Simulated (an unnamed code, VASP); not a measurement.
This is a calculation of MoI for VASP 6.6.1.

File INCAR:

```
ALGO = Normal ; EDIFF = 1E-6
EDIFFG = -0.005 ; ENCUT = 600
GGA = PE ; IBRION = 2
ISIF = 3 ; ISMEAR = -1
IVDW = 12 ; LASPH = True
LCHARG = False ; LREAL = False
LWAVE = False ; NELM = 100
NSW = 40 ; PREC = Accurate
SIGMA = 0.05
```

Contents of KPOINTS:

```
k-points
0
Gamma
  7 7 5
```

POSCAR

```
MoI
1.0
    3.6232628200      0.0000000000      0.0000000000
    0.0000000000      3.6232628200      0.0000000000
    0.0000000000      0.0000000000      5.0420814100
Mo I
1 1
Direct
    0.5000000000      0.5000000000      0.5000000000
    0.0000000000      0.0000000000      0.5000000000
```

Potentials or basis: VASP PAW PBE potentials, release 64 (Mo_sv, I).

Launch:

```sh
$ cat potpaw_PBE.64/Mo_sv/POTCAR potpaw_PBE.64/I/POTCAR > POTCAR
$ mpirun -np 1 vasp_std > vasp.out
```

Task: Set up the same calculation for the unnamed code. Potentials there: unnamed-code PAW.

Result: As run (the cutoff follows the program's own potentials):

The input input.yaml:

```yaml
crystal:
  lattice:
    - [3.62326282, 0.0, 0.0]
    - [0.0, 3.62326282, 0.0]
    - [0.0, 0.0, 5.04208141]
  atoms:
    - { symbol: Mo, position: [0.5, 0.5, 0.5] }
    - { symbol: I, position: [0.0, 0.0, 0.5] }
hamiltonian:
  xc: pbe
  pseudopotentials: { kind: paw }
  dispersion: d3bj
kpoints:
  mp_grid: { grid: [7, 7, 5] }
scf:
  occupations: { method: fermi_dirac, width: 0.05 }
output:
  forces: true
  stress: true
  eigenvalues: true
relax:
  f_tol: 0.01
  max_steps: 40
  cell: { stress_tol: 0.05 }
```

Potentials or basis: unnamed-code PAW.

Run with:

```bash
$ dft run input.yaml --threads 2 --pin off --max-ram 5632MiB --backend cpu --events-out ev --progress --plain --runs-dir out
```

Both were run:

|  | VASP | unnamed code | unnamed code less VASP |
| --- | --- | --- | --- |
| gap on the k mesh at the Fermi level, each at its own relaxed structure (eV) | none | none | - |
| relaxed volume (Å³/atom) | 22.76 | 22.78 | +0.023 |
| relaxed cell length with the largest relative difference (Å) | 3.834 | 3.836 | +0.0016 |
| energy change over the relaxation (meV/atom) | -928 | -932 | -4.3 |

A gap of «none» marks a metal or a gap that the smearing closes. The two sets of potentials don't hold the same shells in valence.

Caveats: the volume moved by over 15 %; an odd number of electrons without spin polarisation forces a metal; a magnetic or distorted state may lie lower; the plane-wave basis is chosen anew once the cell has moved, so the energies of steps on either side of that aren't comparable (unnamed code). The runs have no spin-orbit coupling, so splittings on I are missing.

How long it took:

- unnamed code: 22 s of wall time on 2 threads of an Arm Neoverse V2, started by `dft run input.yaml --threads 2 --pin off --max-ram 5632MiB --backend cpu --events-out ev --progress --plain --runs-dir out`.

Each time is that of a single run on a shared host, so it is rough. The unnamed code's time covers its whole relaxation, of 19 steps. The unnamed code was a development build.
